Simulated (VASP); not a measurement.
Input:

```
Bi2Se3
1.0
    4.18965     0.00000     0.00000
   -2.09483     3.62835     0.00000
    0.00000     0.00000    24.57599
Bi Se
2 3
Direct
  0.33333   0.66667   0.42072
  0.00000   0.00000   0.57928
  0.00000   0.00000   0.35723
  0.66667   0.33333   0.50000
  0.33333   0.66667   0.64277
```

All values below come from PBE GGA, VASP's PBE PAW potentials (set 64) (plane waves; VASP). Run with PREC = Normal, 400 eV cut-off, 12×12×1 Γ-centred mesh, Gaussian smearing of 0.050 eV, potentials Bi_d Se.

**Question.** Predict the energy per atom (σ→0).

**Answer.** 
```yaml
energy per atom (σ→0): -4.045 eV/atom
```

The cell is a sheet with vacuum, built from Bi2Se3 (tetradymite).
